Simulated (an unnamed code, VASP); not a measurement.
# Two plane-wave programs on Ba3Zn

```xyz
4
Lattice="4.9890 0.0000 0.0000 0.0000 4.9890 0.0000 0.0000 0.0000 4.9890" Properties=species:S:1:pos:R:3 pbc="T T T"
Ba    0.0000    2.4945    2.4945
Ba    2.4945    0.0000    2.4945
Ba    2.4945    2.4945    0.0000
Zn    0.0000    0.0000    0.0000
```

Alike in both runs: task relaxation of cell and atoms; functional PBE; k mesh 4 × 4 × 4; occupations gaussian, width 0.1 eV; no spin polarisation.

```csv
,VASP,unnamed code
version,VASP 6.6.1,unnamed code
potentials or method,"VASP PAW PBE potentials, release 64 (Ba_sv, Zn)","scalar-relativistic, plane waves, PAW"
plane-wave cutoff (eV),600,420
valence electrons in the cell,42,42
```

|  | VASP | unnamed code | unnamed code less VASP |
| --- | --- | --- | --- |
| gap on the k mesh at the Fermi level, each at its own relaxed structure (eV) | none | none | - |
| relaxed volume (Å³/atom) | 47.10 | 45.72 | -1.380 |
| relaxed cell length with the largest relative difference (Å) | 5.733 | 5.676 | -0.0565 |
| energy change over the relaxation (meV/atom) | -331 | -289 | +41.6 |

A gap of «none» marks a metal or a gap that the smearing closes.

Caveats: the volume moved by over 15 % (VASP). Spin-orbit coupling is left out, which matters for the levels of Ba.

Run times:

|  | VASP | unnamed code |
| --- | --- | --- |
| wall time | not given | 25 s |
| run on | 1 core | 1 thread |
| processor | Intel Xeon Platinum 8488C (Sapphire Rapids) | Arm Neoverse V1 |
| launch command | `mpirun -np 1 vasp_std > vasp.out` | `dft run input.yaml --threads 1 --pin off --max-ram 2560MiB --backend cpu --events-out ev --progress --plain --runs-dir out` |

Each run was timed once on a host shared with other jobs, which can slow it. The unnamed code's time covers its whole relaxation, of 7 steps. The unnamed code was a development build.
